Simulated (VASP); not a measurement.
# Ga2AsN (R3m) in VASP: further runs, part 2 of 2

VASP 6.6.1. The steps go on from the part before.

## 4. Single point, PBEsol, collinear spin, zero start

Contents of INCAR:

```
SYSTEM = Ga2AsN
PREC = Accurate ; ENCUT = 600
EDIFF = 1E-6 ; ISMEAR = -1
SIGMA = 0.02 ; LREAL = .FALSE.
LASPH = .TRUE. ; NELM = 200
ALGO = Normal ; ISIF = 2
LWAVE = .FALSE. ; LCHARG = .FALSE.
ISPIN = 2 ; MAGMOM = 0 0 0 0
LORBIT = 11 ; GGA = PS
NBANDS = 30 ; GGA_COMPAT = .FALSE.
```

Contents of KPOINTS:

```
regular mesh
0
G
  6 6 6
  0 0 0
```

Contents of POSCAR:

```
Ga2AsN
1.0
    1.7964273745      1.0371678282      5.9832816445
   -1.7964273745      1.0371678282      5.9832816445
    0.0000000000     -2.0743356565      5.9832816445
N As Ga
1 1 2
Direct
    0.0008591724      0.0008591724      0.0008591724
    0.5019512133      0.5019512133      0.5019512133
    0.6378321106      0.6378321106      0.6378321106
    0.1093575037      0.1093575037      0.1093575037
```

Potentials or basis: VASP PAW PBE potentials, release 64 (N, As, Ga_d).

Started as:

```bash
$ cat potpaw_PBE.64/N/POTCAR potpaw_PBE.64/As/POTCAR potpaw_PBE.64/Ga_d/POTCAR > POTCAR
$ mpirun -np 1 vasp_std > vasp.out
```

OUTCAR:

```text
SYSTEM = Ga2AsN
   PREC = Accurate
   ENCUT = 600
   EDIFF = 1E-6
   ISMEAR = -1
   LREAL = .FALSE.
   LASPH = .TRUE.
   NELM = 200
   ISIF = 2
   ISPIN = 2
   LORBIT = 11
   GGA = PS

 ion  position               nearest neighbor table
   1  0.001  0.001  0.001-   4 1.95   3 2.14   3 2.14   3 2.14
   2  0.502  0.502  0.502-   4 2.33   4 2.33   4 2.33   3 2.44
   3  0.638  0.638  0.638-   1 2.14   1 2.14   1 2.14   2 2.44
   4  0.109  0.109  0.109-   1 1.95   2 2.33   2 2.33   2 2.33

  LATTYP: Found a trigonal (rhomboedric) cell.
 ALAT       =     6.3326556557
 COS(alpha) =     0.8390549673

  Lattice vectors:
[... 1813 lines left out ...]
     1.796427374  1.037167828  5.983281644     0.278330205  0.160694019  0.055710788
    -1.796427374  1.037167828  5.983281644    -0.278330205  0.160694019  0.055710788
     0.000000000 -2.074335657  5.983281644     0.000000000 -0.321388038  0.055710788

 POSITION                                       TOTAL-FORCE (eV/Angst)
 -----------------------------------------------------------------------------------
      0.00000     -0.00000      0.01542         0.000000      0.000000     -0.053030
      0.00000     -0.00000      9.00995         0.000000     -0.000000      0.157124
      0.00000     -0.00000     11.44899         0.000000     -0.000000      0.205366
      0.00000     -0.00000      1.96295         0.000000      0.000000     -0.309460
 -----------------------------------------------------------------------------------
    total drift:                               -0.000000     -0.000000     -0.000573

  FREE ENERGIE OF THE ION-ELECTRON SYSTEM (eV)
  ---------------------------------------------------
  free  energy   TOTEN  =       -20.7612841282 eV

  energy  without entropy=      -20.7605279302  energy(sigma->0) =      -20.76090603

 total charge

# of ion       s       p       d       tot
------------------------------------------
    1        1.248   2.316   0.000   3.563
    2        1.213   1.690   0.042   2.944
    3        0.823   0.649  10.037  11.509
    4        0.871   0.957  10.070  11.898
--------------------------------------------------
tot          4.155   5.611  20.149  29.915

 magnetization (x)

# of ion       s       p       d       tot
------------------------------------------
    1        0.000   0.000   0.000   0.000
    2       -0.000  -0.000   0.000  -0.000
    3       -0.000  -0.000  -0.000  -0.000
    4        0.000   0.000  -0.000   0.000
--------------------------------------------------
tot          0.000   0.000  -0.000   0.000
```

Wall time 6.4 min (1 thread of Intel Xeon 8481C, shared host); peak memory 0.57 GiB.

What came out:

| Quantity | Value |
| --- | --- |
| Free energy | -20.7613 eV |
| Pressure | 0.0 GPa |
| Largest force | 0.309 eV/Å |
| Band gap on the k mesh | zero (filled and empty bands overlap) |
| Net moment | 0.00 μB per cell |
| Valence electrons inside the program's atomic spheres | N 3.56; As 2.94; Ga 11.51, 11.90 |

Forces in eV/Å, atoms in the order of the input:
```
N    0.000  0.000 -0.053
As   0.000  0.000  0.157
Ga   0.000  0.000  0.205
Ga   0.000  0.000 -0.309
```

Levels at points of the mesh, in eV from the Fermi level:
Spin up:
```tsv
k point	band 15	band 16	band 17	band 18	band 19	band 20	band 21	band 22
(0.00, 0.00, 0.00)	-2.87	-1.80	-1.46	0.39	0.39	3.43	5.09	5.09
(0.50, 0.00, 0.00)	-4.51	-4.17	-3.83	-1.71	1.56	3.03	3.10	4.30
(0.50, 0.50, 0.00)	-4.00	-3.86	-2.09	-1.33	0.30	1.54	2.19	5.23
(0.50, 0.50, 0.50)	-2.83	-2.83	0.12	0.21	0.21	3.47	3.72	5.37
```
Spin down:
| k point | band 14 | band 15 | band 16 | band 17 | band 18 | band 19 | band 20 | band 21 | band 22 | band 23 |
| --- | --- | --- | --- | --- | --- | --- | --- | --- | --- | --- |
| (0.00, 0.00, 0.00) | -2.87 | -2.87 | -1.80 | -1.46 | 0.39 | 0.39 | 3.43 | 5.09 | 5.09 | 5.11 |
| (0.50, 0.00, 0.00) | -6.70 | -4.51 | -4.17 | -3.83 | -1.71 | 1.56 | 3.03 | 3.10 | 4.30 | 6.57 |
| (0.50, 0.50, 0.00) | -7.42 | -4.00 | -3.86 | -2.09 | -1.33 | 0.30 | 1.54 | 2.19 | 5.23 | 5.54 |
| (0.50, 0.50, 0.50) | -5.12 | -2.83 | -2.83 | 0.12 | 0.21 | 0.21 | 3.47 | 3.72 | 5.37 | 5.37 |

Caveat: semilocal functionals underestimate gaps, and a narrow one can read as zero; the PAW data sets were made with another functional, which shifts forces and pressure a little.

## 5. Overview

```tsv
level	potentials or basis	spin	k mesh	gap on the mesh (eV)	pressure (GPa)	largest force (eV/Å)
PBEsol	VASP PAW PBE potentials, release 64 (N, As, Ga_d)	off	8 × 8 × 1	none	0.1	1.10
LDA	VASP PAW LDA potentials, release 64 (N, As, Ga_d)	off	6 × 6 × 6	none	-2.8	0.25
PBEsol	VASP PAW PBE potentials, release 64 (N, As, Ga_d)	collinear, zero start	6 × 6 × 6	none	0.0	0.31
```

Alike in all rows: task single point; cell as given; cutoff (eV) 600; smearing fermi-dirac 0.02 eV.

Caveats: some runs use coarse meshes; semilocal functionals underestimate gaps, and a narrow one can read as zero; the PAW data sets were made with another functional, which shifts forces and pressure a little (at least some runs).

Total energies depend on the potentials used, so only differences within one code and one set of settings carry meaning.
